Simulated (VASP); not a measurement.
# CaTlBr3 (Pm-3m) in VASP: further runs, part 2 of 2

VASP 6.6.1.

## (3) Single point, PBE (35.74 Å³/atom)

This run uses another cell than the first one, of 35.74 Å³/atom.

Input file INCAR:

```
PREC = Accurate
ENCUT = 500
EDIFF = 1E-6
ISMEAR = 0
SIGMA = 0.01
LREAL = F
LASPH = T
NELM = 120
ALGO = Normal
ISIF = 2
LWAVE = F
LCHARG = F
GGA = PE
NBANDS = 30
GGA_COMPAT = F
```

Input file KPOINTS:

```
Automatic mesh
0
Gamma
  4 4 4
```

Input file POSCAR:

```
CaTlBr3
1.0
    5.6323554440      0.0000000000      0.0000000000
    0.0000000000      5.6323554440      0.0000000000
    0.0000000000      0.0000000000      5.6323554440
Tl Ca Br
1 1 3
Direct
    0.0000000000      0.0000000000      0.0000000000
    0.5000000000      0.5000000000      0.5000000000
    0.5000000000      0.5000000000      0.0000000000
    0.5000000000      0.0000000000      0.5000000000
    0.0000000000      0.5000000000      0.5000000000
```

Potentials or basis: VASP PAW PBE potentials, release 64 (Tl_d, Ca_sv, Br).

Run with:

```
> cat potpaw_PBE.64/Tl_d/POTCAR potpaw_PBE.64/Ca_sv/POTCAR potpaw_PBE.64/Br/POTCAR > POTCAR
> mpirun -np 1 vasp_std > vasp.out
```

OUTCAR:

```text
PREC = Accurate
   ENCUT = 500
   EDIFF = 1E-6
   ISMEAR = 0
   LREAL = F
   LASPH = T
   NELM = 120
   ISIF = 2
   GGA = PE

 ion  position               nearest neighbor table
   1  0.000  0.000  0.000-
   2  0.500  0.500  0.500-   3 2.82   4 2.82   5 2.82   3 2.82   4 2.82   5 2.82
   3  0.500  0.500  0.000-   2 2.82   2 2.82
   4  0.500  0.000  0.500-   2 2.82   2 2.82
   5  0.000  0.500  0.500-   2 2.82   2 2.82

  LATTYP: Found a simple cubic cell.
 ALAT       =     5.6323554440

  Lattice vectors:

 A1 = (   5.6323554440,   0.0000000000,   0.0000000000)
 A2 = (   0.0000000000,   5.6323554440,   0.0000000000)
 A3 = (   0.0000000000,   0.0000000000,   5.6323554440)

Analysis of symmetry for initial positions (statically):
=====================================================================
 Subroutine PRICEL returns:
 Original cell was already a primitive cell.

 Routine SETGRP: Setting up the symmetry group for a
 simple cubic supercell.

 Subroutine GETGRP returns: Found 48 space group operations
 (whereof 48 operations were pure point group operations)
 out of a pool of 48 trial point group operations.

The static configuration has the point symmetry O_h .

Analysis of symmetry for dynamics (positions and initial velocities):
=====================================================================
 Subroutine PRICEL returns:
 Original cell was already a primitive cell.

 Routine SETGRP: Setting up the symmetry group for a
 simple cubic supercell.

 Subroutine GETGRP returns: Found 48 space group operations
 (whereof 48 operations were pure point group operations)
 out of a pool of 48 trial point group operations.
[... 106 lines left out ...]
   EFERMI =   0.00;   METHOD = LEGACY
   ISMEAR =     0;   SIGMA  =   0.01  broadening in eV -4-tet -1-fermi 0-gaus
   EFERMI_NEDOS =   21; number of points for ismear=-14 and -15
   IALGO  =     38    algorithm
   IMIX   =      4    mixing-type and parameters
     AMIX     =   0.40;   BMIX     =  1.00
     AMIX_MAG =   1.60;   BMIX_MAG =  1.00
  volume/ion in A,a.u.               =      35.74       241.16
  Fermi-wavevector in a.u.,A,eV,Ry     =   1.026130  1.939104 14.326153  1.052943
  Thomas-Fermi vector in A             =   2.160007
   LORBIT       =      0    0 simple, 1 ext, 2 COOP (PROOUT), +10 PAW based schemes
   GGA     = PE    functional components
   LHFCALC =     F    Hartree Fock is set to
   AEXX    =    0.0000 exact exchange contribution
   IVDW    =     0    specifies the selected vdW correction
   LEPSILON=     F    determine dielectric tensor
   LRPA    =     F    only Hartree local field effects (RPA)
 non-spin polarized calculation
 Gauss-broadening in eV      SIGMA  =   0.01
  energy-cutoff  :      500.00
  volume of cell :      178.68
 maximum number of plane-waves:      4632
 NGX is ok and might be reduce to    42
   NGX = 21   NGY = 21   NGZ = 21

 number of electron      43.9999993 magnetization

 Free energy of the ion-electron system (eV)
  ---------------------------------------------------
  ext. energy  EPLUGINS =         0.00000000
  ---------------------------------------------------
  free energy    TOTEN  =       -16.71923065 eV

  energy without entropy =      -16.71923065  energy(sigma->0) =      -16.71923065

 E-fermi :   0.0587     XC(G=0):  -7.8717

 val. band max:       -0.0363663932   @ k =   0.5000   0.5000   0.5000
 cond. band min:       3.2455241112   @ k =   0.5000   0.0000   0.0000
 fundamental gap:      3.2818905044
 Fermi energy:         0.0586939878

 k-point     1 :       0.0000    0.0000    0.0000
  band No.  band energies     occupation
      1     -38.8902      2.00000
      2     -19.9454      2.00000
      3     -19.9454      2.00000
      4     -19.9454      2.00000
      5     -13.1833      2.00000
      6     -12.8169      2.00000
[... 319 lines left out ...]
     29       6.9521      0.00000
     30       6.9521      0.00000

------------------------ aborting loop because EDIFF is reached ----------------------------------------

  FORCE on cell =-STRESS in cart. coord.  units (eV):
  Direction    XX          YY          ZZ          XY          YZ          ZX
  --------------------------------------------------------------------------------------
  -------------------------------------------------------------------------------------
  Total        0.8464545      0.8464545      0.8464545     -0.0000000      0.0000000     -0.0000000
  in kB        7.5900392      7.5900392      7.5900392     -0.0000000      0.0000000     -0.0000000
  external PRESSURE =       7.5900392 kB  Pullay stress =       0.0000000 kB

 VOLUME and BASIS-vectors are now :
 -----------------------------------------------------------------------------
  energy-cutoff  :      500.00
  volume of cell :      178.68
      direct lattice vectors                 reciprocal lattice vectors
     5.632355444  0.000000000  0.000000000     0.177545613  0.000000000  0.000000000
     0.000000000  5.632355444  0.000000000     0.000000000  0.177545613  0.000000000
     0.000000000  0.000000000  5.632355444     0.000000000  0.000000000  0.177545613

 POSITION                                       TOTAL-FORCE (eV/Angst)
 -----------------------------------------------------------------------------------
      0.00000      0.00000      0.00000         0.000000      0.000000      0.000000
      2.81618      2.81618      2.81618         0.000000      0.000000      0.000000
      2.81618      2.81618      0.00000         0.000000      0.000000      0.000000
      2.81618      0.00000      2.81618         0.000000      0.000000      0.000000
      0.00000      2.81618      2.81618         0.000000      0.000000      0.000000
 -----------------------------------------------------------------------------------
    total drift:                                0.000000     -0.000000     -0.000000

  FREE ENERGIE OF THE ION-ELECTRON SYSTEM (eV)
  ---------------------------------------------------
  free  energy   TOTEN  =       -16.7192306477 eV

  energy  without entropy=      -16.7192306477  energy(sigma->0) =      -16.71923065
```

OSZICAR:

```text
N       E                     dE             d eps       ncg     rms          rms(c)
DAV:   1     0.319208344618E+03    0.31921E+03   -0.19792E+04   600   0.123E+03
DAV:   2     0.573772442394E+01   -0.31347E+03   -0.30512E+03   756   0.295E+02
DAV:   3    -0.168909539859E+02   -0.22629E+02   -0.22506E+02   860   0.711E+01
DAV:   4    -0.175524252108E+02   -0.66147E+00   -0.65973E+00   930   0.107E+01
DAV:   5    -0.175804089113E+02   -0.27984E-01   -0.27980E-01   852   0.125E+00    0.456E+00
DAV:   6    -0.169455577546E+02    0.63485E+00   -0.74743E-01   698   0.353E+00    0.281E+00
DAV:   7    -0.167238355511E+02    0.22172E+00   -0.79472E-01   682   0.341E+00    0.107E+00
DAV:   8    -0.167182189147E+02    0.56166E-02   -0.11904E-01   722   0.141E+00    0.237E-01
DAV:   9    -0.167183378292E+02   -0.11891E-03   -0.55550E-03   762   0.313E-01    0.171E-01
DAV:  10    -0.167191939220E+02   -0.85609E-03   -0.17999E-03   656   0.258E-01    0.456E-02
DAV:  11    -0.167192176900E+02   -0.23768E-04   -0.14817E-04   810   0.605E-02    0.150E-02
DAV:  12    -0.167192285034E+02   -0.10813E-04   -0.34842E-05   736   0.298E-02    0.459E-03
DAV:  13    -0.167192302912E+02   -0.17878E-05   -0.66669E-06   798   0.968E-03    0.243E-03
DAV:  14    -0.167192306477E+02   -0.35656E-06   -0.55074E-07   492   0.379E-03
   1 F= -.16719231E+02 E0= -.16719231E+02  d E =-.272931E-42
```

stdout:

```text
POSCAR found type information on POSCAR TlCaBr
 POSCAR found :  3 types and       5 ions
 scaLAPACK will be used
 LDA part: xc-table for (Slater+PW92), standard interpolation
 POSCAR, INCAR and KPOINTS ok, starting setup
 FFT: planning ... GRIDC
 FFT: planning ... GRID_SOFT
 FFT: planning ... GRID
 WAVECAR not read
 entering main loop
```

It took 55 s on 1 thread of Intel Xeon 8481C, shared host; peak memory 0.28 GiB.

What came out:

```yaml
Free_energy: -16.7192 eV
Pressure: 0.8 GPa
Band_gap_on_the_k_mesh: 3.28 eV (least direct gap 3.69 eV)
```

Caveat: spin-orbit coupling is left out, which moves the levels of the heavy elements.
